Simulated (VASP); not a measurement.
Calculation: LDA (Ceperley-Alder, Perdew-Zunger), VASP's LDA PAW potentials (set 64) (plane waves; VASP).

The input files of a VASP run:

POSCAR:
```
HgS
1
    2.0156145036    -3.4911464550     0.0000000000
    2.0156145036     3.4911464550     0.0000000000
    0.0000000000     0.0000000000     9.3144798753
Hg S
3 3
Direct
  0.6803853475   0.0000000000   0.6666670000
 -0.0000000000   0.6803853475   0.3333330000
  0.3196146525   0.3196146525  -0.0000000000
  0.5227793400  -0.0000000000   0.1666670000
  0.0000000000   0.5227793400   0.8333330000
  0.4772206600   0.4772206600   0.5000000000
```

**INCAR**
```
SYSTEM=HgS
PREC=Accurate; ENCUT=400; LREAL=.False.
LASPH=.True.
EDIFF=1E-8; NELM=100; ALGO=Normal
LMAXMIX=6
ISMEAR=0; SIGMA=0.01
LWAVE=.False.; LCHARG=.False.
LEPSILON=.True.
```

File KPOINTS:
```
Automatic mesh
0
Gamma
 6 6 3
```

POTCAR, in this order: Hg S (LDA.64 set). Program: vasp_std.

Output

File OUTCAR:
```


 HEAD OF MICROSCOPIC STATIC DIELECTRIC TENSOR (INDEPENDENT PARTICLE, excluding Hartree and local field effects)
 ------------------------------------------------------
          11.195532     0.000000     0.000000
           0.000000    11.195530     0.000000
           0.000000     0.000000    13.098944
 ------------------------------------------------------

 MACROSCOPIC STATIC DIELECTRIC TENSOR (including local field effects in DFT)
 ------------------------------------------------------
          10.249528     0.000000     0.000000
           0.000000    10.249527    -0.000000
           0.000000     0.000000    12.409249
 ------------------------------------------------------

 PIEZOELECTRIC TENSOR (including local field effects)  for field in x, y, z        (e  Angst)
          XX          YY          ZZ          XY          YZ          ZX
  --------------------------------------------------------------------------------
  x     1.14907    -1.14907     0.00000     0.00000    -1.41568     0.00000
  y     0.00000     0.00000     0.00000    -1.14907     0.00000     1.41568
  z     0.00000     0.00000     0.00000     0.00000     0.00000     0.00000

 PIEZOELECTRIC TENSOR (including local field effects)  for field in x, y, z        (C/m^2)
          XX          YY          ZZ          XY          YZ          ZX
  --------------------------------------------------------------------------------
  x     0.14044    -0.14044     0.00000     0.00000    -0.17303     0.00000
  y     0.00000     0.00000     0.00000    -0.14044     0.00000     0.17303
  z     0.00000     0.00000     0.00000     0.00000     0.00000     0.00000

 BORN EFFECTIVE CHARGES (including local field effects) (in |e|, cummulative output)
 ---------------------------------------------------------------------------------
 ion    1
    1     2.42456     0.30855    -0.19757
    2     0.30855     2.06827    -0.11407
    3     0.21643     0.12496     2.50944
 ion    2
    1     2.42456    -0.30855     0.19757
    2    -0.30855     2.06827    -0.11407
    3    -0.21643     0.12496     2.50944
 ion    3
    1     1.89013     0.00000     0.00000
    2     0.00000     2.60270     0.22814
    3     0.00000    -0.24992     2.50944
 ion    4
    1    -2.51265    -0.46114    -0.26981
    2    -0.46114    -1.98018    -0.15577
    3    -0.40073    -0.23136    -2.50944
 ion    5
    1    -2.51265     0.46114     0.26981
    2     0.46114    -1.98018    -0.15577
    3     0.40073    -0.23136    -2.50944
 ion    6
    1    -1.71394     0.00000     0.00000
    2     0.00000    -2.77889     0.31155
    3     0.00000     0.46272    -2.50944
```
(Selected blocks of OUTCAR.)

The dielectric response may not be converged in the k-mesh; for small gaps it tends to come out too large. Tensors are in the Cartesian frame of the cell as typed.

The compound is HgS in the cinnabar structure. It was relaxed first, which changed the volume by -7 %.
